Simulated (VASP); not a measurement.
# K3AlSe3 (Pm-3m) in VASP: notebook

The runs below take K3AlSe3 through relaxation of cell and atoms, single point, with PBE.

Everything below comes from runs of VASP 6.6.1. Logs are shortened: lines on timing, memory, paths and dates and some standing lists are left out, and cuts for length are marked.

## Step 1: The cell of the first run

It takes space group Pm-3m (No. 221, cubic). Conventional cell: a = 5.991 Å, b = 5.991 Å, c = 5.991 Å, α = 90.00°, β = 90.00°, γ = 90.00°. K (site symmetry 4/mmm) has 2 Al at 3.00 Å and 4 Se at 3.00 Å as nearest neighbours. Around Al (site symmetry m-3m) lie 6 K at 3.00 Å. Se (site symmetry 4/mmm) has 4 K at 3.00 Å as nearest neighbours.

The cell was built by a generator and needn't be a form met in nature.

## Step 2: Relaxation of cell and atoms, PBE (species swapped into the Ca3PCl3 type (Pm-3m, No. 221))

File INCAR:

```
SYSTEM = K3AlSe3
ALGO = Normal ; EDIFF = 1E-6
EDIFFG = -0.04 ; ENCUT = 600
GGA = PE ; IBRION = 2
ISIF = 3 ; ISMEAR = 0
LASPH = .True. ; LCHARG = .False.
LREAL = .False. ; LWAVE = .False.
NELM = 100 ; NSW = 90
PREC = Accurate ; SIGMA = 0.1
```

File KPOINTS:

```
k-points
0
Gamma
  4 4 4
  0 0 0
```

File POSCAR:

```
K3AlSe3
1.0
    5.9914064900      0.0000000000      0.0000000000
    0.0000000000      5.9914064900      0.0000000000
    0.0000000000      0.0000000000      5.9914064900
K Al Se
3 1 3
Direct
    0.5000000000      0.0000000000      0.0000000000
    0.0000000000      0.5000000000      0.0000000000
    0.0000000000      0.0000000000      0.5000000000
    0.0000000000      0.0000000000      0.0000000000
    0.0000000000      0.5000000000      0.5000000000
    0.5000000000      0.0000000000      0.5000000000
    0.5000000000      0.5000000000      0.0000000000
```

Potentials or basis: VASP PAW PBE potentials, release 64 (K_sv, Al, Se).

On the command line:

```console
cat potpaw_PBE.64/K_sv/POTCAR potpaw_PBE.64/Al/POTCAR potpaw_PBE.64/Se/POTCAR > POTCAR
mpirun -np 1 vasp_std > vasp.out
```

OUTCAR:

```text
SYSTEM = K3AlSe3
   EDIFF = 1E-6
   EDIFFG = -0.04
   ENCUT = 600
   GGA = PE
   IBRION = 2
   ISIF = 3
   ISMEAR = 0
   LASPH = .True.
   LREAL = .False.
   NELM = 100
   NSW = 90
   PREC = Accurate

 ion  position               nearest neighbor table
   1  0.500  0.000  0.000-   4 3.00   6 3.00   7 3.00   6 3.00   7 3.00   4 3.00
   2  0.000  0.500  0.000-   4 3.00   5 3.00   7 3.00   5 3.00   4 3.00   7 3.00
   3  0.000  0.000  0.500-   4 3.00   5 3.00   6 3.00   4 3.00   5 3.00   6 3.00
   4  0.000  0.000  0.000-   1 3.00   2 3.00   3 3.00   3 3.00   2 3.00   1 3.00
   5  0.000  0.500  0.500-   2 3.00   3 3.00   2 3.00   3 3.00
   6  0.500  0.000  0.500-   1 3.00   3 3.00   1 3.00   3 3.00
   7  0.500  0.500  0.000-   1 3.00   2 3.00   1 3.00   2 3.00

  LATTYP: Found a simple cubic cell.
 ALAT       =     5.9914064900

  Lattice vectors:

 A1 = (   5.9914064900,   0.0000000000,   0.0000000000)
 A2 = (   0.0000000000,   5.9914064900,   0.0000000000)
 A3 = (   0.0000000000,   0.0000000000,   5.9914064900)

Analysis of symmetry for initial positions (statically):
=====================================================================
 Subroutine PRICEL returns:
 Original cell was already a primitive cell.

 Routine SETGRP: Setting up the symmetry group for a
 simple cubic supercell.

 Subroutine GETGRP returns: Found 48 space group operations
 (whereof 48 operations were pure point group operations)
 out of a pool of 48 trial point group operations.

The static configuration has the point symmetry O_h .

Analysis of symmetry for dynamics (positions and initial velocities):
=====================================================================
 Subroutine PRICEL returns:
 Original cell was already a primitive cell.

 Routine SETGRP: Setting up the symmetry group for a
 simple cubic supercell.

 Subroutine GETGRP returns: Found 48 space group operations
 (whereof 48 operations were pure point group operations)
 out of a pool of 48 trial point group operations.

The dynamic configuration has the point symmetry O_h .

 Subroutine INISYM returns: Found 48 space group operations
 (whereof 48 operations are pure point group operations),
 and found     1 'primitive' translations

----------------------------------------------------------------------------------------

                                     Primitive cell

  volume of cell :     215.0732

  direct lattice vectors                    reciprocal lattice vectors
     5.991406490  0.000000000  0.000000000     0.166905718  0.000000000  0.000000000
     0.000000000  5.991406490  0.000000000     0.000000000  0.166905718  0.000000000
     0.000000000  0.000000000  5.991406490     0.000000000  0.000000000  0.166905718

  length of vectors
     5.991406490  5.991406490  5.991406490     0.166905718  0.166905718  0.166905718

  position of ions in fractional coordinates (direct lattice)
     0.500000000  0.000000000  0.000000000
     0.000000000  0.500000000  0.000000000
     0.000000000  0.000000000  0.500000000
     0.000000000  0.000000000  0.000000000
     0.000000000  0.500000000  0.500000000
     0.500000000  0.000000000  0.500000000
     0.500000000  0.500000000  0.000000000

  ion indices of the primitive-cell ions
   primitive index   ion index
                 1           1
                 2           2
                 3           3
                 4           4
                 5           5
                 6           6
                 7           7

----------------------------------------------------------------------------------------

 KPOINTS: k-points

Automatic generation of k-mesh.
 Grid dimensions read from file:
 generate k-points for:    4    4    4

 Generating k-lattice:

  Cartesian coordinates                     Fractional coordinates (reciprocal lattice)
     0.041726429  0.000000000  0.000000000     0.250000000  0.000000000  0.000000000
     0.000000000  0.041726429  0.000000000     0.000000000  0.250000000  0.000000000
     0.000000000  0.000000000  0.041726429     0.000000000  0.000000000  0.250000000

  Length of vectors
     0.041726429  0.041726429  0.041726429

  Shift w.r.t. Gamma in fractional coordinates (k-lattice)
     0.000000000  0.000000000  0.000000000

 Subroutine IBZKPT returns following result:
 ===========================================

 Found     10 irreducible k-points:

 Following reciprocal coordinates:
            Coordinates               Weight
  0.000000  0.000000  0.000000      1.000000
  0.250000  0.000000  0.000000      6.000000
  0.500000  0.000000  0.000000      3.000000
  0.250000  0.250000  0.000000     12.000000
  0.500000  0.250000  0.000000     12.000000
  0.500000  0.500000  0.000000      3.000000
  0.250000  0.250000  0.250000      8.000000
  0.500000  0.250000  0.250000     12.000000
  0.500000  0.500000  0.250000      6.000000
  0.500000  0.500000  0.500000      1.000000
   k-points           NKPTS =     10   k-points in BZ     NKDIM =     10   number of bands    NBANDS=     28
   number of dos      NEDOS =    301   number of ions     NIONS =      7
   total plane-waves  NPLWV = 110592
   dimension x,y,z NGX =    48 NGY =   48 NGZ =   48
   dimension x,y,z NGXF=    96 NGYF=   96 NGZF=   96
   ions per type =               3   1   3
   NGX,Y,Z   is equivalent  to a cutoff of  13.32, 13.32, 13.32 a.u.
   NGXF,Y,Z  is equivalent  to a cutoff of  26.64, 26.64, 26.64 a.u.
 SYSTEM =  K3AlSe3
   PREC   = accura    normal or accurate (medium, high low for compatibility)
   ISTART =      0    job   : 0-new  1-cont  2-samecut
   ICHARG =      2    charge: 1-file 2-atom 10-const
   ISPIN  =      1    spin polarized calculation?
   LNONCOLLINEAR =      F non collinear calculations
   LSORBIT =      F    spin-orbit coupling
   LASPH  =      T    aspherical Exc in radial PAW
   ENCUT  =  600.0 eV  44.10 Ry    6.64 a.u.  11.97 11.97 11.97*2*pi/ulx,y,z
   NELM   =    100;   NELMIN=  2; NELMDL= -5     # of ELM steps
   EDIFF  = 0.1E-05   stopping-criterion for ELM
   LREAL  =      F    real-space projection
   EDIFFG = -.4E-01   stopping-criterion for IOM
   NSW    =     90    number of steps for IOM
   IBRION =      2    ionic relax: 0-MD 1-quasi-New 2-CG
   NFREE  =      1    steps in history (QN), initial steepest desc. (CG)
   ISIF   =      3    stress and relaxation
   ISYM   =      2    0-nonsym 1-usesym 2-fastsym
   POTIM  = 0.5000    time-step for ionic-motion
   TEBEG  =    0.0;   TEEND  =   0.0 temperature during run
   PSTRESS=    0.0 pullay stress
   NELECT =      48.0000    total number of electrons
   NUPDOWN=      -1.0000    fix difference up-down
   EMIN   =  10.00;   EMAX   =-10.00  energy-range for DOS
   EFERMI =   0.00;   METHOD = LEGACY
   ISMEAR =     0;   SIGMA  =   0.10  broadening in eV -4-tet -1-fermi 0-gaus
   EFERMI_NEDOS =   21; number of points for ismear=-14 and -15
   IALGO  =     38    algorithm
   IMIX   =      4    mixing-type and parameters
     AMIX     =   0.40;   BMIX     =  1.00
     AMIX_MAG =   1.60;   BMIX_MAG =  1.00
  volume/ion in A,a.u.               =      30.72       207.34
  Fermi-wavevector in a.u.,A,eV,Ry     =   0.993024  1.876543 13.416662  0.986097
  Thomas-Fermi vector in A             =   2.124877
   LORBIT       =      0    0 simple, 1 ext, 2 COOP (PROOUT), +10 PAW based schemes
   GGA     = PE    functional components
   LHFCALC =     F    Hartree Fock is set to
   AEXX    =    0.0000 exact exchange contribution
   IVDW    =     0    specifies the selected vdW correction
   LEPSILON=     F    determine dielectric tensor
   LRPA    =     F    only Hartree local field effects (RPA)
 conjugate gradient relaxation of ions
 non-spin polarized calculation
 Gauss-broadening in eV      SIGMA  =   0.10
  energy-cutoff  :      600.00
  volume of cell :      215.07
 maximum number of plane-waves:      7208
 NGX is ok and might be reduce to    48
   NGX = 23   NGY = 23   NGZ = 23

--------------------------------------- Ionic step        1  -------------------------------------------

 number of electron      47.9999990 magnetization

 Free energy of the ion-electron system (eV)
  ---------------------------------------------------
  ext. energy  EPLUGINS =         0.00000000
  ---------------------------------------------------
  free energy    TOTEN  =       -14.73446570 eV

  energy without entropy =      -14.67821859  energy(sigma->0) =      -14.70634215

 E-fermi :   0.8334     XC(G=0):  -8.1535

 val. band max:        0.7967721902   @ k =   0.5000   0.0000   0.0000
 cond. band min:       0.8338423380   @ k =   0.2500   0.0000   0.0000
 fundamental gap:      0.0370701478
 Fermi energy:         0.8334237242

 k-point     1 :       0.0000    0.0000    0.0000
  band No.  band energies     occupation
      1     -28.5682      2.00000
      2     -28.5438      2.00000
      3     -28.5438      2.00000
      4     -12.5155      2.00000
      5     -12.5155      2.00000
      6     -12.5155      2.00000
[... 20 lines left out ...]
     27       2.4897      0.00000
[... 382 lines left out ...]
 POSITION                                       TOTAL-FORCE (eV/Angst)
 -----------------------------------------------------------------------------------
      3.25542      0.00000     -0.00000         0.000000      0.000000      0.000000
      0.00000      3.25542      0.00000         0.000000      0.000000      0.000000
     -0.00000      0.00000      3.25542         0.000000      0.000000      0.000000
      0.00000      0.00000      0.00000         0.000000      0.000000      0.000000
     -0.00000      3.25542      3.25542         0.000000      0.000000     -0.000000
      3.25542      0.00000      3.25542         0.000000      0.000000      0.000000
      3.25542      3.25542      0.00000        -0.000000      0.000000      0.000000
 -----------------------------------------------------------------------------------
    total drift:                                0.000000      0.000000      0.000000

  FREE ENERGIE OF THE ION-ELECTRON SYSTEM (eV)
  ---------------------------------------------------
  free  energy   TOTEN  =       -15.8155275787 eV

  energy  without entropy=      -15.7442890015  energy(sigma->0) =      -15.77990829

--------------------------------------- Ionic step        4  -------------------------------------------

 number of electron      48.0000008 magnetization

 Free energy of the ion-electron system (eV)
  ---------------------------------------------------
  ext. energy  EPLUGINS =         0.00000000
  ---------------------------------------------------
  free energy    TOTEN  =       -15.82907845 eV

  energy without entropy =      -15.75577472  energy(sigma->0) =      -15.79242658

 E-fermi :  -0.5110     XC(G=0):  -7.0847

 val. band max:       -0.5294172135   @ k =   0.5000   0.2500   0.2500
 cond. band min:      -0.4897565580   @ k =   0.2500   0.2500   0.2500
 fundamental gap:      0.0396606554
 Fermi energy:        -0.5110164156

 k-point     1 :       0.0000    0.0000    0.0000
  band No.  band energies     occupation
      1     -30.1698      2.00000
      2     -30.1638      2.00000
      3     -30.1638      2.00000
      4     -13.9299      2.00000
      5     -13.9299      2.00000
      6     -13.9299      2.00000
[... 20 lines left out ...]
     27       0.5571      0.00000
[... 300 lines left out ...]
 POSITION                                       TOTAL-FORCE (eV/Angst)
 -----------------------------------------------------------------------------------
      3.28855      0.00000     -0.00000         0.000000      0.000000      0.000000
      0.00000      3.28855      0.00000         0.000000      0.000000      0.000000
     -0.00000      0.00000      3.28855         0.000000      0.000000      0.000000
      0.00000      0.00000      0.00000         0.000000      0.000000      0.000000
     -0.00000      3.28855      3.28855         0.000000      0.000000     -0.000000
      3.28855      0.00000      3.28855         0.000000      0.000000      0.000000
      3.28855      3.28855      0.00000        -0.000000      0.000000      0.000000
 -----------------------------------------------------------------------------------
    total drift:                                0.000000      0.000000      0.000000

  FREE ENERGIE OF THE ION-ELECTRON SYSTEM (eV)
  ---------------------------------------------------
  free  energy   TOTEN  =       -15.8290784454 eV

  energy  without entropy=      -15.7557747199  energy(sigma->0) =      -15.79242658

 reached required accuracy - stopping structural energy minimisation
```

It took 2.3 min on 1 thread of Intel Xeon 6975P-C (Granite Rapids), shared host; peak memory 0.37 GiB.

Results:

```
Free energy                            : -15.8291 eV
Relaxed volume                         : 40.64 Å³/atom
Relaxed cell                           : a = 6.577 Å, b = 6.577 Å, c = 6.577 Å, α = 90.00°, β = 90.00°, γ = 90.00°
Space group after relaxing (to 0.05 Å) : Pm-3m (No. 221)
Energy gained by relaxing              : 156.4 meV/atom
Ionic steps                            : 4
Pressure after relaxing                : 0.1 GPa
Band gap on the k mesh                 : none (metal or under the smearing width)
```

Step by step:
```tsv
step	energy change (eV)	largest force (eV/Å)	pressure (GPa)	volume (Å³)
1	0.0000	0.0000	6.44	215.07
2	-0.9507	0.0000	1.69	255.83
3	-1.0811	0.0000	0.45	276.00
4	-1.0946	0.0000	0.06	284.51
```

Final structure:
```yaml
crystal:
  lattice:
    - [6.57710, 0.00000, 0.00000]
    - [0.00000, 6.57710, 0.00000]
    - [0.00000, 0.00000, 6.57710]
  atoms:
    - { symbol: K, position: [0.50000, 0.00000, 0.00000] }
    - { symbol: K, position: [0.00000, 0.50000, 0.00000] }
    - { symbol: K, position: [0.00000, 0.00000, 0.50000] }
    - { symbol: Al, position: [0.00000, 0.00000, 0.00000] }
    - { symbol: Se, position: [0.00000, 0.50000, 0.50000] }
    - { symbol: Se, position: [0.50000, 0.00000, 0.50000] }
    - { symbol: Se, position: [0.50000, 0.50000, 0.00000] }
```

Caveat: the volume moved by over 15 % at a fixed basis, so the end points are rough.

## Step 3: Single point, PBE (species swapped into the Ca3PCl3 type (Pm-3m, No. 221))

File INCAR:

```
ALGO     = Fast           # electronic algorithm
EDIFF    = 1E-6           # SCF threshold, eV
ENCUT    = 520            # plane-wave cutoff, eV
GGA      = PE             # functional
ISIF     = 2              # what is computed and relaxed
ISMEAR   = 0              # smearing method
LASPH    = True           # aspherical terms in the spheres
LCHARG   = False          # write CHGCAR
LREAL    = False          # projectors in reciprocal space
LWAVE    = False          # write WAVECAR
NBANDS   = 33             # bands
NELM     = 100            # most SCF steps
PREC     = Accurate       # precision mode
SIGMA    = 0.1            # smearing width, eV
```

File KPOINTS:

```
k-points
0
Gamma
  4 4 4
```

POSCAR is that of step 2.

Potentials or basis: VASP PAW PBE potentials, release 64 (K_sv, Al, Se).

On the command line:

```console
cat potpaw_PBE.64/K_sv/POTCAR potpaw_PBE.64/Al/POTCAR potpaw_PBE.64/Se/POTCAR > POTCAR
mpirun -np 1 vasp_std > vasp.out
```

OUTCAR:

```text
EDIFF = 1E-6
   ENCUT = 520
   GGA = PE
   ISIF = 2
   ISMEAR = 0
   LASPH = True
   LREAL = False
   NELM = 100
   PREC = Accurate

 ion  position               nearest neighbor table
   1  0.500  0.000  0.000-   4 3.00   6 3.00   7 3.00   6 3.00   7 3.00   4 3.00
   2  0.000  0.500  0.000-   4 3.00   5 3.00   7 3.00   5 3.00   4 3.00   7 3.00
   3  0.000  0.000  0.500-   4 3.00   5 3.00   6 3.00   4 3.00   5 3.00   6 3.00
   4  0.000  0.000  0.000-   1 3.00   2 3.00   3 3.00   3 3.00   2 3.00   1 3.00
   5  0.000  0.500  0.500-   2 3.00   3 3.00   2 3.00   3 3.00
   6  0.500  0.000  0.500-   1 3.00   3 3.00   1 3.00   3 3.00
   7  0.500  0.500  0.000-   1 3.00   2 3.00   1 3.00   2 3.00

  LATTYP: Found a simple cubic cell.
 ALAT       =     5.9914064900

  Lattice vectors:

 A1 = (   5.9914064900,   0.0000000000,   0.0000000000)
 A2 = (   0.0000000000,   5.9914064900,   0.0000000000)
 A3 = (   0.0000000000,   0.0000000000,   5.9914064900)

Analysis of symmetry for initial positions (statically):
=====================================================================
 Subroutine PRICEL returns:
[... 174 lines left out ...]
 Fermi energy:         0.8338049625

 k-point     1 :       0.0000    0.0000    0.0000
  band No.  band energies     occupation
      1     -28.5689      2.00000
      2     -28.5445      2.00000
      3     -28.5445      2.00000
      4     -12.5159      2.00000
      5     -12.5159      2.00000
      6     -12.5159      2.00000
[... 349 lines left out ...]
     32       7.4805      0.00000
     33       8.7062      0.00000

------------------------ aborting loop because EDIFF is reached ----------------------------------------

  FORCE on cell =-STRESS in cart. coord.  units (eV):
  Direction    XX          YY          ZZ          XY          YZ          ZX
  --------------------------------------------------------------------------------------
  -------------------------------------------------------------------------------------
  Total        8.6204792      8.6204792      8.6204792     -0.0000000     -0.0000000      0.0000000
  in kB       64.2178309     64.2178309     64.2178309     -0.0000000     -0.0000000      0.0000000
  external PRESSURE =      64.2178309 kB  Pullay stress =       0.0000000 kB

 VOLUME and BASIS-vectors are now :
 -----------------------------------------------------------------------------
  energy-cutoff  :      520.00
  volume of cell :      215.07
      direct lattice vectors                 reciprocal lattice vectors
     5.991406490  0.000000000  0.000000000     0.166905718  0.000000000  0.000000000
     0.000000000  5.991406490  0.000000000     0.000000000  0.166905718  0.000000000
     0.000000000  0.000000000  5.991406490     0.000000000  0.000000000  0.166905718

 POSITION                                       TOTAL-FORCE (eV/Angst)
 -----------------------------------------------------------------------------------
      2.99570      0.00000      0.00000         0.000000      0.000000      0.000000
      0.00000      2.99570      0.00000         0.000000      0.000000      0.000000
      0.00000      0.00000      2.99570         0.000000      0.000000      0.000000
      0.00000      0.00000      0.00000         0.000000      0.000000      0.000000
      0.00000      2.99570      2.99570         0.000000      0.000000      0.000000
      2.99570      0.00000      2.99570         0.000000      0.000000      0.000000
      2.99570      2.99570      0.00000         0.000000      0.000000      0.000000
 -----------------------------------------------------------------------------------
    total drift:                                0.000000      0.000000      0.000000

  FREE ENERGIE OF THE ION-ELECTRON SYSTEM (eV)
  ---------------------------------------------------
  free  energy   TOTEN  =       -14.7342381446 eV

  energy  without entropy=      -14.6779760366  energy(sigma->0) =      -14.70610709
```

stdout:

```text
POSCAR found type information on POSCAR K AlSe
 POSCAR found :  3 types and       7 ions
 scaLAPACK will be used
 LDA part: xc-table for (Slater+PW92), standard interpolation
 POSCAR, INCAR and KPOINTS ok, starting setup
 FFT: planning ... GRIDC
 FFT: planning ... GRID_SOFT
 FFT: planning ... GRID
 WAVECAR not read
 entering main loop
WARNING in EDDRMM: call to ZHEGV failed, returncode =   8  4     13
WARNING in EDDRMM: call to ZHEGV failed, returncode =   8  4     28
```

Wall time 67 s (1 thread of Intel Xeon 6975P-C (Granite Rapids), shared host); peak memory 0.36 GiB.

What came out:

- Free energy: -14.7342 eV
- Pressure: 6.4 GPa
- Band gap on the k mesh: none (metal or under the smearing width)
